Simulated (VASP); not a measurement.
A convergence study with VASP on CdSe (zinc blende): one setting is varied, all else stays as given below, so the limit is that of these other settings. ε∞ is the independent-particle value. It is far too high here at any number of bands, because the coarse Γ-centred mesh gives too much weight to the small direct gap at Γ: only the change with the number of bands is of use, not ε∞ itself.

```
CdSe
1.0
    0.00000     3.02500     3.02500
    3.02500     0.00000     3.02500
    3.02500     3.02500     0.00000
Cd Se
1 1
Cartesian
  0.00000   0.00000   0.00000
  1.51250   1.51250   1.51250
```

Method: PBEsol GGA, VASP's PBE PAW potentials (set 64) (plane waves; VASP). The tightest run used: 550 eV cut-off, 7×7×7 Γ-centred mesh, Gaussian smearing of 0.050 eV, potentials Cd Se.

### Question
The settings run are NBANDS = 10; NBANDS = 11; NBANDS = 13; NBANDS = 17; NBANDS = 25; NBANDS = 41; NBANDS = 73; NBANDS = 137. From which on does the mean ε∞ stay within 0.3  of the tightest run?

### Answer
From NBANDS = 17 on: it is off by 0.13 there and by no more than 0.3 in any finer run, while NBANDS = 13 is off by 0.34.
```csv
setting,mean ε∞,bands,difference judged ()
NBANDS = 10,15.66,10,2.20
NBANDS = 11,16.74,11,1.12
NBANDS = 13,17.52,13,0.34
NBANDS = 17,17.73,17,0.13
NBANDS = 25,17.83,25,0.03
NBANDS = 41,17.86,41,0.00
NBANDS = 73,17.89,73,0.04
NBANDS = 137,17.86,137,0.00
```

The compound is CdSe in the zinc blende structure, whereas wurtzite is the usual form. The cell was not relaxed at this level.
